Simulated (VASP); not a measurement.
A cell of GaAs (zinc blende) near equilibrium:

```
GaAs
1.0
    0.00000     2.82849     2.82849
    2.82849     0.00000     2.82849
    2.82849     2.82849     0.00000
Ga As
1 1
Cartesian
  0.00000   0.00000   0.00000
  1.41424   1.41424   1.41424
```

Method: PBEsol GGA, VASP's PBE PAW potentials (set 64) (plane waves; VASP).

```tsv
run	ΔE (meV/atom)	σxx	σyy	σzz	largest shear component, with its sign (GPa)	gap (eV)
as it is	0.0	0.18	0.18	0.18	0.00	0.44
after one change	0.6	-0.84	-0.84	-0.84	0.00	0.33
```
Stress is in GPa, positive when the cell is compressed; gaps are those on the k-mesh, and 0.00 means metallic.

Problem. Name the change that produced these shifts.
A. shear strain γ_yz = +3.0 % with the ions relaxed
B. shear strain γ_xz = +1.0 %
C. isotropic strain of +4.0 %
D. isotropic strain of +0.5 %

Solution. D, isotropic strain of +0.5 %

The compound is GaAs in the zinc blende structure.
